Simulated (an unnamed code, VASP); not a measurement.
# Zn2SeS in two plane-wave programs

Wanted: the spread between two codes on one cell, functional and k mesh. Of the first pair: The structure shown is the start of the unnamed-code relaxation below; VASP solves that cell, so the two are compared at the walk's first step.

Main program and level: unnamed code; plane waves, with VASP 6.6.1 beside it; LDA.

### Step 1. The structure

The cell holds 16 atoms: 8 Zn, 4 S and 4 Se. Cell: a = 4.008 Å, b = 4.008 Å, c = 21.563 Å, α = 90.0°, β = 90.0°, γ = 90.0°. It derives from ZnS and ZnSe. As first built, before any earlier steps moved the atoms or strained the cell (in the runner's words): kind superlattice; a ZnS; b ZnSe; planes_each 8; in_plane_lattice_ang 5.6676; series ['offset ZnS ZnSe', 5.6676, 'in-plane lattice (Å)']. The structure's axis is c.

### Step 2. The unnamed code: relaxation, LDA

The unnamed code runs on its PAW soft_1 files.

The two programs are compared at the cell with which this relaxation starts, whose forces are those of its first step.

input.yaml reads:

```yaml
crystal:
  lattice:
    - [4.0075983931, 0.0, 0.0]
    - [0.0, 4.0075983931, 0.0]
    - [0.0, 0.0, 21.56328]
  atoms:
    - { symbol: Zn, position: [0.0, 0.0, 0.0] }
    - { symbol: S, position: [0.5, 0.0, 0.0592910726] }
    - { symbol: Zn, position: [0.5, 0.5, 0.1185821452] }
    - { symbol: S, position: [0.0, 0.5, 0.1778732178] }
    - { symbol: Zn, position: [0.0, 0.0, 0.2371642904] }
    - { symbol: S, position: [0.5, 0.0, 0.296455363] }
    - { symbol: Zn, position: [0.5, 0.5, 0.3557464356] }
    - { symbol: S, position: [0.0, 0.5, 0.4150375082] }
    - { symbol: Zn, position: [0.0, 0.0, 0.4743285808] }
    - { symbol: Se, position: [0.5, 0.0, 0.5400375082] }
    - { symbol: Zn, position: [0.5, 0.5, 0.6057464356] }
    - { symbol: Se, position: [0.0, 0.5, 0.671455363] }
    - { symbol: Zn, position: [0.0, 0.0, 0.7371642904] }
    - { symbol: Se, position: [0.5, 0.0, 0.8028732178] }
    - { symbol: Zn, position: [0.5, 0.5, 0.8685821452] }
    - { symbol: Se, position: [0.0, 0.5, 0.9342910726] }
kpoints:
  mp_grid: { grid: [6, 6, 2] }
scf:
  occupations: { method: fermi_dirac, width: 0.02 }
  n_extra_bands: 16
hamiltonian:
  xc: lda
  pseudopotentials: { kind: paw, paw: { folder: soft_1 }, xc_functional: pbe }
output:
  forces: true
relax:
  f_tol: 0.03
  max_steps: 40
  cell: { fix: [a, b, angles] }
```

On the command line:

```sh
$ dft run input.yaml --threads 4 --pin off --max-ram 11264MiB --backend cpu --events-out ev --progress --plain --runs-dir out
```

Numbers of over 12 decimals in the logs are rounded to 6 here.

What it wrote:

```text
scf.n_extra_bands = 16 over 92 filled bands (N_el = 184.0): the run solves 108 bands
Engine: dft, aarch64-unknown-linux-gnu
Pseudopotentials: kind: paw
Pseudopotential: Zn, paw, valence charge 12, recommended cutoff 420 eV (normal), soft_1/Zn.paw
Pseudopotential: S, paw, valence charge 6, recommended cutoff 420 eV (normal), soft_1/S.paw
Pseudopotential: Se, paw, valence charge 16, recommended cutoff 420 eV (normal), soft_1/Se.paw
Functional definition: SPW92
  exchange = slater_x
  correlation = pw_c
Crystal: 16 atoms, lattice volume = 346.324 Å³
Basis set: ecut = 420 eV, 6745 PW (Γ)
Bands: 108, of which v1, the nominal top of the filled ones, is band 92 counted from 1 (91 counted from 0)
Symmetry: 8 space group operations
Space group: P-4m2 (ITA 115), of the structure as read, at distance tolerance 7.0e-5 Å
k-points: 20 of 72
Non-local potential: Zn, projectors of the file, l = 0: 2, l = 1: 2, l = 2: 3, l = 3: 1
Non-local potential: S, projectors of the file, l = 0: 2, l = 1: 2, l = 2: 1
Non-local potential: Se, projectors of the file, l = 0: 2, l = 1: 2, l = 2: 3, l = 3: 1
PAW form: soft (Blöchl's): semilocal exchange-correlation on the pseudo side does not see the compensation charge
PAW frozen core: Zn, regenerated for the run's functional, and the local potential with it (the file was generated under x = pbe(κ = 0.804, μ = 0.219515), c = pbe(β = 0.066725))
PAW frozen core: S, regenerated for the run's functional, and the local potential with it (the file was generated under x = pbe(κ = 0.804, μ = 0.219515), c = pbe(β = 0.066725))
PAW frozen core: Se, regenerated for the run's functional, and the local potential with it (the file was generated under x = pbe(κ = 0.804, μ = 0.219515), c = pbe(β = 0.066725))
PAW one-centre angular grid: Zn, 590 points (default); XC on 64 Gauss nodes
PAW one-centre angular grid: S, 110 points (default); XC on 64 Gauss nodes
PAW one-centre angular grid: Se, 590 points (default); XC on 64 Gauss nodes
Initial density: superposition of atomic densities (chi_scale 0.1, normalization cell, long waves of neutral atoms (reshape's long-wave potential 2.23 eV rms, cloud 2.42 Å wide))
Initial wavefunctions: pseudopotential atomic-orbital guess
Functional: x = slater, c = lda
SCF iter   1: F=—  HF=-50994.678414 eV  |F-HF|=—  |Δ(HF+E_count)|=         —  Δρ=5.23e-2  dr2=6.13e0  ethr=3.10e-3  ⟨swp⟩=7.0  Hψ=9210  notcnv=0  defer=15
preconditioner: auto → Resta (q_TF=auto, 2.455 Å⁻¹)  ε∞=5.8  [insulator: Δε(μ)=1.114 eV  Ē_g=10.984 eV  σ=0.020 eV  W_gap=1.00  n_scr=96 (ndim 8)  ℏωp=23.9 eV  f_vac=0.019  D(μ)=0.00/eV (n_scr^D=0)  ε∞_Penn≈5.8]
SCF iter   2: F=—  HF=-50992.940390 eV  |F-HF|=—  |Δ(HF+E_count)|=    1.74e0  Δρ=1.65e-2  dr2=7.06e-1  ethr=3.10e-3  ⟨swp⟩=2.2  Hψ=3925  notcnv=0  defer=181
SCF iter   3: F=—  HF=-50992.626323 eV  |F-HF|=—  |Δ(HF+E_count)|=   3.14e-1  Δρ=1.10e-2  dr2=3.11e-1  ethr=3.83e-4  ⟨swp⟩=2.0  Hψ=3920  notcnv=0  defer=181
SCF iter   4: F=—  HF=-50992.559209 eV  |F-HF|=—  |Δ(HF+E_count)|=   6.71e-2  Δρ=4.18e-3  dr2=3.55e-2  ethr=1.69e-4  ⟨swp⟩=2.9  Hψ=3636  notcnv=0  defer=181
SCF iter   5: F=—  HF=-50992.562498 eV  |F-HF|=—  |Δ(HF+E_count)|=   3.29e-3  Δρ=7.05e-4  dr2=3.09e-3  ethr=1.93e-5  ⟨swp⟩=2.0  Hψ=4393  notcnv=0  defer=181
SCF iter   6: F=—  HF=-50992.560482 eV  |F-HF|=—  |Δ(HF+E_count)|=   2.02e-3  Δρ=4.55e-4  dr2=4.91e-4  ethr=1.68e-6  ⟨swp⟩=2.0  Hψ=3845  notcnv=0  defer=181
SCF iter   7: F=—  HF=-50992.560713 eV  |F-HF|=—  |Δ(HF+E_count)|=   2.31e-4  Δρ=2.68e-4  dr2=1.75e-4  ethr=2.67e-7  ⟨swp⟩=2.0  Hψ=3257  notcnv=0  defer=181
SCF iter   8: F=—  HF=-50992.560701 eV  |F-HF|=—  |Δ(HF+E_count)|=   1.17e-5  Δρ=1.52e-4  dr2=4.68e-5  ethr=9.49e-8  ⟨swp⟩=2.0  Hψ=3251  notcnv=0  defer=181
SCF iter   9: F=—  HF=-50992.560810 eV  |F-HF|=—  |Δ(HF+E_count)|=   1.09e-4  Δρ=3.78e-5  dr2=2.67e-6  ethr=2.54e-8  ⟨swp⟩=2.0  Hψ=3259  notcnv=0  defer=181
SCF iter  10: F=—  HF=-50992.560812 eV  |F-HF|=—  |Δ(HF+E_count)|=   1.61e-6  Δρ=1.03e-5  dr2=2.04e-7  ethr=1.45e-9  ⟨swp⟩=2.0  Hψ=3434  notcnv=0  defer=181
SCF iter  11: F=-50992.560812 eV  HF=-50992.560812 eV  |F-HF|=2.51e-8  |Δ(HF+E_count)|=   7.94e-8  Δρ=2.43e-6  dr2=1.49e-8  ethr=5.43e-11  ⟨swp⟩=5.0  Hψ=7937  notcnv=0
SCF 1 converged in 11 iterations: F = -50992.560812 eV  dr2 = 1.49e-8
  greatest PAW one-centre occupation: 1.000 electrons in one spin orbital (limit 2), on the Se atom at site 11 (counted from 0), in its partial waves of l = 2
relax step   1: F+E_penalty+E_count = -50992.56081162 eV  Δ(F+E_penalty+E_count) = +0.000e0 eV  max|allowed force component| = 3.825e-2 eV/Å  Δτ_max = 0.0000 Å  P = -5.172 GPa  Ω = 346.324 Å³  fix = [a, b, alpha, beta, gamma]  reactions: a -5.825, b -5.825 GPa  (11 SCF iters, dr2 threshold 1.00e-7 eV, accepted)
[...]
relax step   2: F+E_penalty+E_count = -50992.75640827 eV  Δ(F+E_penalty+E_count) = -1.956e-1 eV  max|allowed force component| = 6.964e-2 eV/Å  Δτ_max = 0.0108 Å  P = -3.140 GPa  Ω = 334.019 Å³  energy of the carried Pulay correction = +3.484e-3 eV  fix = [a, b, alpha, beta, gamma]  reactions: a -4.185, b -4.185 GPa  (7 SCF iters, dr2 threshold 1.60e-6 eV, accepted)
[...]
relax step   3: F+E_penalty+E_count = -50992.77563985 eV  Δ(F+E_penalty+E_count) = -1.923e-2 eV  max|allowed force component| = 1.227e-2 eV/Å  Δτ_max = 0.0423 Å  P = -2.268 GPa  Ω = 329.268 Å³  energy of the carried Pulay correction = +4.863e-3 eV  fix = [a, b, alpha, beta, gamma]  reactions: a -3.426, b -3.426 GPa  (7 SCF iters, dr2 threshold 1.60e-6 eV, accepted)
[...]
relax step   4: F+E_penalty+E_count = -50992.77089723 eV  Δ(F+E_penalty+E_count) = +4.743e-3 eV  max|allowed force component| = 1.248e-2 eV/Å  Δτ_max = 0.0000 Å  P = -2.268 GPa  Ω = 329.268 Å³  fix = [a, b, alpha, beta, gamma]  reactions: a -3.424, b -3.424 GPa  stress off target by 4.42e-2 GPa on what of the cell is left free  SCF on the basis re-selected at this cell (its energy is not comparable with the rows above)  (8 SCF iters)
basis re-selected at this cell: Δ(F+E_penalty+E_count) = +4.743e-3 eV, ΔP = -0.001 GPa vs the last step (what re-selecting the basis moved, of the pressure what is left beyond the Pulay correction that the steps carried, after the strain that the cell walked since its last selection, with what the two solves' SCF thresholds leave and, on support functions, any second-order correction that the steps lacked; it is no measure of the basis error at this ecutwfc). The dense FFT grid was sized anew with the basis: this SCF ran on 27×27×144 points, the steps before it on 27×27×150, so part of this shift can come from that change (see relax.cell in the input reference). [rest of the remark cut]
SCF converged after 8 iterations
Free energy (F): -50992.770897 eV
Harris-Foulkes:  -50992.770897 eV  (|F-HF|=1.46e-11)
Internal energy: -50992.770897 eV  (E = F + TS)
E sigma→0 (E₀):  -50992.770897 eV
Fermi energy:    7.132990 eV
--- Per-component energies (eV) ---
  E_band       = -1554.166064
  E_kinetic    = 2057.437982
  E_local      = -32397.413850  (includes V_loc(G=0)·N_el)
  E_nonlocal   = 5318.367065
  E_hartree    = 14387.518230
  E_xc         = -1315.857787
  E_vxc        = -1109.782770  (∫ρ·V_xc dr)
  E_paw        = -25092.784393  (= ΣΔE_a)
  E_vpaw       = -4197.806637  (= ΣTr[D̂ρ^β])
  E_aug_tail   = -0.003671  (compensation charges beyond the density's cutoff)
  E_ewald      = -13971.973852
  E_core_change = 21.939378  (= ΣΔE_core)
  E_smearing   = -0.000000  (= −TS)
  E_closure    = -0.000000  (closes the sum)
  Σ components = -50992.770897   (vs F -50992.770897, Δ=0.00e0)
--- Forces (eV/Å), atoms counted from 1 ---
  atom   1  Zn    -0.00000000     0.00000000     0.00159575
  atom   2  S      0.00000000     0.00000000    -0.01097603
  atom   3  Zn    -0.00000000     0.00000000     0.00109117
  atom   4  S      0.00000000     0.00000000     0.00081235
  atom   5  Zn    -0.00000000     0.00000000     0.00000000
  atom   6  S      0.00000000     0.00000000    -0.00081235
  atom   7  Zn    -0.00000000     0.00000000    -0.00109117
  atom   8  S      0.00000000     0.00000000     0.01097603
  atom   9  Zn    -0.00000000     0.00000000    -0.00159575
  atom  10  Se     0.00000000     0.00000000     0.01247882
  atom  11  Zn    -0.00000000     0.00000000    -0.00210081
  atom  12  Se     0.00000000     0.00000000    -0.00166901
  atom  13  Zn    -0.00000000     0.00000000     0.00000000
  atom  14  Se     0.00000000     0.00000000     0.00166901
  atom  15  Zn    -0.00000000     0.00000000     0.00210081
  atom  16  Se     0.00000000     0.00000000    -0.01247882
  max |Σ_I F_I| component: 1.25e-15 eV/Å
--- Stress (GPa, compression-positive) ---
       -3.424340       0.000000       0.000000
        0.000000      -3.424340       0.000000
        0.000000       0.000000       0.044201
  P = ⅓ Tr σ = -2.2682 GPa (-22.682 kbar)
--- Relaxed structure (3 steps of the walk, 3 accepted, 1 SCFs on fresh bases) ---
  F+E_penalty+E_count = -50992.77089723 eV   max|allowed force component| = 1.248e-2 eV/Å   (the final SCF, on the basis selected at the relaxed cell)
  cell:  # Å, volume = 329.2676 Å³
    - [4.0075983931, 0.0, 0]
    - [0.0, 4.0075983931, 0.0]
    - [0, 0.0, 20.501262]
  atoms:
    - { symbol: Zn, position: [0, 0.0, 0.00245254] }
    - { symbol: S, position: [0.5, 0.0, 0.061348] }
    - { symbol: Zn, position: [0.5, 0.5, 0.120033] }
    - { symbol: S, position: [0, 0.5, 0.178580] }
    - { symbol: Zn, position: [0, 0.0, 0.237164] }
    - { symbol: S, position: [0.5, 0.0, 0.295748] }
    - { symbol: Zn, position: [0.5, 0.5, 0.354295] }
    - { symbol: S, position: [0, 0.5, 0.412981] }
    - { symbol: Zn, position: [0, 0.0, 0.471876] }
    - { symbol: Se, position: [0.5, 0.0, 0.538097] }
    - { symbol: Zn, position: [0.5, 0.5, 0.604364] }
    - { symbol: Se, position: [0, 0.5, 0.670780] }
    - { symbol: Zn, position: [0, 0.0, 0.7371642904] }
    - { symbol: Se, position: [0.5, 0.0, 0.803548] }
    - { symbol: Zn, position: [0.5, 0.5, 0.869965] }
    - { symbol: Se, position: [0, 0.5, 0.936231] }
```

The job ended after 80 s (4 threads of Arm Neoverse V2, shared host; peak memory 1.3 GiB).

The column dr2 measures how far the density is from self-consistency, as an energy; F and HF (Harris–Foulkes) agree once it is small.

(Continued in part 2 of 2.)

[Lines on the potential files, build, host, timing and source positions are cut from VASP's logs without a mark.]

[Logs are printed without paths, hosts, clocks, repeated set-up lines and the standing remarks that a program may print on its own settings, such as how far it seeks lower states.]

[Hosts, paths, dates, database ids (printed as entryN), source tags and the programs' standing remarks are cut or masked in the printed files.]

[VASP runs that did not converge can be left out without a line of their own.]
